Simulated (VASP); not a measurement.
Here is a VASP 6.6.1 calculation.

The input INCAR:

```
SYSTEM = InBiF2
PREC = Accurate ; ENCUT = 520
EDIFF = 1E-7 ; ISMEAR = 0
SIGMA = 0.1 ; LREAL = .FALSE.
LASPH = .TRUE. ; NELM = 100
ALGO = Fast ; ISIF = 2
LWAVE = .FALSE. ; LCHARG = .TRUE.
LDIPOL = .TRUE. ; IDIPOL = 3
DIPOL = 0.5 0.5 0.473 ; GGA = PE
IVDW = 12 ; LELF = .TRUE.
LVHAR = .TRUE. ; LVACPOTAV = .TRUE.
NBANDS = 29
```

The input KPOINTS:

```
regular mesh
0
G
  9 9 1
  0 0 0
```

The input POSCAR:

```
InBiF2
1.0
    4.9850000000      0.0000000000      0.0000000000
   -2.4925000000      4.3171366379      0.0000000000
    0.0000000000      0.0000000000     33.8133333376
In Bi F
1 1 2
Direct
    0.3333333333      0.6666666667      0.4809195722
    0.6666666667      0.3333333333      0.4654325079
    0.3333333333      0.6666666667      0.5439311672
    0.6666666667      0.3333333333      0.4007923659
```

Potentials or basis: VASP PAW PBE potentials, release 64 (In_d, Bi_d, F).

The run is started by

```sh
$ cat potpaw_PBE.64/In_d/POTCAR potpaw_PBE.64/Bi_d/POTCAR potpaw_PBE.64/F/POTCAR > POTCAR
$ mpirun -np 1 vasp_std > vasp.out
```

Task: Estimate the work function of the upper face.

Result: 8.24 eV.

Task: Estimate the largest force.

Result: 1.842 eV/Å.

Task: What does it give for the band gap on the k mesh?

Result: None (metal or under the smearing width).

Forces on the atoms (eV/Å):
```
In   0.000  0.000  1.591
Bi   0.000  0.000 -1.700
F    0.000  0.000 -1.734
F    0.000  0.000  1.842
```

Caveat: spin-orbit coupling is left out, which moves the levels of the heavy elements.

Time and hardware: the PBE+D3(BJ) single point behind this (4 atoms in its input) took 14 min of wall time on one MPI rank of Intel Xeon Platinum 8488C (Sapphire Rapids). The host was shared, so the time is rough.
